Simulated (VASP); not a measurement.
```xyz
1
Lattice="0.0000 2.7115 2.7115 2.7115 0.0000 2.7115 2.7115 2.7115 0.0000" Properties=species:S:1:pos:R:3 pbc="T T T"
Yb     0.0000     0.0000     0.0000
```

All values below come from PBE GGA, VASP's PBE PAW potentials (set 64) (plane waves; VASP). Run with 480 eV cut-off, 8×8×8 Γ-centred mesh, Gaussian smearing of 0.050 eV, potentials Yb_2.

The 4f electrons are frozen in the core as a full shell (divalent Yb), so the shift towards trivalent Yb under pressure is missing. Energy and stress use the plane-wave basis of the starting cell.

**Question.** The ions, cell shape and volume at an external pressure of 20.0 GPa are relaxed. What does this cell relax into?

**Answer.** 
```xyz
1
Lattice="0.0000 2.2326 2.2326 2.2326 0.0000 2.2326 2.2326 2.2326 0.0000" Properties=species:S:1:pos:R:3 pbc="T T T"
Yb     0.0000     0.0000     0.0000
```
Space group Fm-3m (225), at a tolerance of 0.03 Å.

**Question.** How do energy and volume change from the first to the last step?

**Answer.** The energy (σ→0) changes by +795.3 meV/atom and the volume by -44.2 %, in 18 ionic steps.

The compound is Yb in the fcc structure. This run relaxes it under an external pressure of 20 GPa. Symmetry was kept, so the cell stays fcc, though real Yb turns bcc well below this pressure. The k-mesh is coarse (spacing up to 0.30 per Å, 2π included), so the numbers may not be converged in it.
